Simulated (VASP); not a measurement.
Given:

```
CdSe
1.0
    0.00000     2.86594     2.86594
    2.86594     0.00000     2.86594
    2.86594     2.86594     0.00000
Cd Se
1 1
Cartesian
  0.00000   0.00000   0.00000
  2.86594   2.86594   2.86594
```

The numbers are results of PBE GGA, VASP's PBE PAW potentials (set 64) (plane waves; VASP), not measurements. Settings: 400 eV cut-off, Gaussian smearing of 0.050 eV, potentials Cd Se.

Problem. Give the energies of bands 7 to 11 at the high-symmetry points, in eV from the Fermi level.

Solution. 
```json
[
 {"band": "7", "Γ": "-0.56", "X": "-4.07", "U": "-3.56", "L": "-4.92", "W": "-3.12"},
 {"band": "8", "Γ": "-0.56", "X": "-2.02", "U": "-3.53", "L": "0.01", "W": "-3.12"},
 {"band": "9", "Γ": "-0.56", "X": "-2.02", "U": "-1.35", "L": "0.01", "W": "-2.99"},
 {"band": "10", "Γ": "0.16", "X": "-0.40", "U": "1.53", "L": "3.07", "W": "2.98"},
 {"band": "11", "Γ": "8.70", "X": "5.51", "U": "6.31", "L": "5.32", "W": "5.89"}
]
```

It has no gap at this level: it comes out as a metal or semimetal.

The structure was generated: CdSe was put into the rock salt type (Fm-3m), which need not be its known phase. It was relaxed first.
